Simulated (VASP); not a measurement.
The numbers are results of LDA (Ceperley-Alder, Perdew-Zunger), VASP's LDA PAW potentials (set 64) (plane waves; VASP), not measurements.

VASP input:

### INCAR
```
ALGO=Normal
EDIFF=1E-7
ENCUT=400
ISIF=2
ISMEAR=-5
LASPH=.TRUE.
LCHARG=.TRUE.
LEFG=.TRUE.
LMAXMIX=4
LORBIT=11
LREAL=.FALSE.
LWAVE=.FALSE.
NEDOS=601
NELM=100
PREC=Accurate
SYSTEM=ZnGeP2
```

### POSCAR
```
ZnGeP2
1
   -2.6903035465     2.6903035465     5.3002762236
    2.6903035465    -2.6903035465     5.3002762236
    2.6903035465     2.6903035465    -5.3002762236
Zn Ge P
2 2 4
Direct
  0.0000000000   0.0000000000   0.0000000000
  0.7500000000   0.2500000000   0.5000000000
  0.5000000000   0.5000000000   0.0000000000
  0.2500000000   0.7500000000   0.5000000000
  0.8750000000   0.8741519604   0.4991519604
  0.1258480396   0.6250000000   0.0008480396
  0.3750000000   0.3758480396   0.5008480396
  0.6241519604   0.1250000000   0.9991519604
```

KPOINTS:
```
K-points
0
gamma
  7 7 7
0 0 0
```

POTCAR, in this order: Zn Ge_d P (LDA.64 set). Program: vasp_std.

The run wrote:

File OSZICAR:
```
       N       E                     dE             d eps       ncg     rms          rms(c)
DAV:   1     0.607390355427E+03    0.60739E+03   -0.29157E+04  4120   0.269E+03
DAV:   2     0.684411139759E+02   -0.53895E+03   -0.52508E+03  3440   0.716E+02
DAV:   3    -0.349916896542E+02   -0.10343E+03   -0.10204E+03  3805   0.192E+02
DAV:   4    -0.412406461207E+02   -0.62490E+01   -0.62255E+01  4176   0.537E+01
DAV:   5    -0.413859594164E+02   -0.14531E+00   -0.14518E+00  4176   0.864E+00    0.117E+01
DAV:   6    -0.400823889067E+02    0.13036E+01   -0.36306E+00  4623   0.382E+01    0.791E+00
DAV:   7    -0.399925107704E+02    0.89878E-01   -0.26766E+00  4117   0.925E+00    0.341E+00
DAV:   8    -0.399647081902E+02    0.27803E-01   -0.10114E-01  4159   0.212E+00    0.140E+00
DAV:   9    -0.399576177520E+02    0.70904E-02   -0.31309E-02  4424   0.117E+00    0.186E-01
DAV:  10    -0.399575715784E+02    0.46174E-04   -0.27540E-03  4098   0.563E-01    0.108E-01
DAV:  11    -0.399575960414E+02   -0.24463E-04   -0.38310E-04  4248   0.185E-01    0.607E-02
DAV:  12    -0.399576013240E+02   -0.52827E-05   -0.73144E-05  4090   0.136E-01    0.122E-02
DAV:  13    -0.399576013977E+02   -0.73702E-07   -0.12101E-05  4384   0.388E-02    0.537E-03
DAV:  14    -0.399576013753E+02    0.22466E-07   -0.22766E-06  4629   0.967E-03    0.249E-03
DAV:  15    -0.399576013402E+02    0.35076E-07   -0.50090E-07  3536   0.717E-03
   1 F= -.39957601E+02 E0= -.39957601E+02  d E =0.000000E+00
```

OUTCAR:
```
------------------------ aborting loop because EDIFF is reached ----------------------------------------
  FORCE on cell =-STRESS in cart. coord.  units (eV):
  Direction    XX          YY          ZZ          XY          YZ          ZX
  --------------------------------------------------------------------------------------
  Total       -0.1448014     -0.1448014      0.0849464      0.0000000      0.0000000      0.0000000
  in kB       -1.5118977     -1.5118977      0.8869409      0.0000000      0.0000000      0.0000000
  external PRESSURE =      -0.7122848 kB  Pullay stress =       0.0000000 kB
  volume of cell :      153.45
      direct lattice vectors                 reciprocal lattice vectors
    -2.690303547  2.690303547  5.300276224     0.000000000  0.185852634  0.094334706
     2.690303547 -2.690303547  5.300276224     0.185852634  0.000000000  0.094334706
     2.690303547  2.690303547 -5.300276224     0.185852634  0.185852634  0.000000000
  FREE ENERGIE OF THE ION-ELECTRON SYSTEM (eV)
  ---------------------------------------------------
  free  energy   TOTEN  =       -39.9576013402 eV

  energy  without entropy=      -39.9576013402  energy(sigma->0) =      -39.95760134

 total charge

# of ion       s       p       d       tot
------------------------------------------
    1        0.607   0.619   9.747  10.973
    2        0.607   0.619   9.747  10.973
    3        1.112   1.275  10.090  12.477
    4        1.112   1.275  10.090  12.477
    5        1.034   1.503   0.000   2.538
    6        1.034   1.503   0.000   2.538
    7        1.034   1.503   0.000   2.538
    8        1.034   1.503   0.000   2.538
--------------------------------------------------
tot          7.576   9.800  39.674  57.050

 Electric field gradients after diagonalization (V/A^2)
 (convention: |V_zz| > |V_xx| > |V_yy|)
----------------------------------------------------------------------
 ion       V_xx      V_yy      V_zz     asymmetry (V_yy - V_xx)/ V_zz
----------------------------------------------------------------------
   1      -2.914    -2.908     5.822       0.001
   2      -2.914    -2.908     5.822       0.001
   3      -0.811    -0.800     1.611       0.007
   4      -0.811    -0.800     1.611       0.007
   5      62.044     7.621   -69.665       0.781
   6      62.043     7.621   -69.664       0.781
   7      62.043     7.621   -69.664       0.781
   8      62.044     7.621   -69.665       0.781
```
(Selected blocks of OUTCAR.)

OUTCAR:
```
 val. band max:        4.6291727944   @ k =   0.0000   0.0000   0.0000

 cond. band min:       5.6386340548   @ k =  -0.4286   0.4286   0.4286


 Fermi energy:         4.6451833616

 k-point     1 :       0.0000    0.0000    0.0000
  band No.  band energies     occupation
      1     -20.4021      2.00000
      2     -20.4012      2.00000
      3     -20.4012      2.00000
      4     -20.3955      2.00000
      5     -20.3894      2.00000
      6     -20.3894      2.00000
      7     -20.3666      2.00000
      8     -20.3626      2.00000
      9     -20.3616      2.00000
     10     -20.3579      2.00000
     11      -8.9044      2.00000
     12      -5.7182      2.00000
     13      -5.7182      2.00000
     14      -5.7175      2.00000
     15      -4.9143      2.00000
     16      -2.6980      2.00000
     17      -2.6889      2.00000
     18      -2.6527      2.00000
     19      -2.6527      2.00000
     20      -2.5942      2.00000
     21      -2.4931      2.00000
     22      -2.4762      2.00000
     23      -2.3211      2.00000
     24      -2.3180      2.00000
     25      -2.2766      2.00000
     26      -2.2766      2.00000
     27      -0.7114      2.00000
     28       0.1569      2.00000
     29       0.1569      2.00000
     30       0.4685      2.00000
     31       0.7532      2.00000
     32       1.8381      2.00000
     33       1.8381      2.00000
     34       4.5448      2.00000
     35       4.5448      2.00000
     36       4.6292      2.00000
     37       5.7846      0.00000
     38       6.0510      0.00000
     39       6.1147      0.00000
     40       7.7005      0.00000
     41       7.7005      0.00000
     42       7.7673      0.00000
     43       9.2764      0.00000

 k-point     2 :       0.1429    0.0000   -0.0000
  band No.  band energies     occupation
      1     -20.4024      2.00000
      2     -20.4012      2.00000
      3     -20.4008      2.00000
      4     -20.3956      2.00000
      5     -20.3900      2.00000
...
```

The compound is ZnGeP2 in the chalcopyrite structure. It was relaxed first.
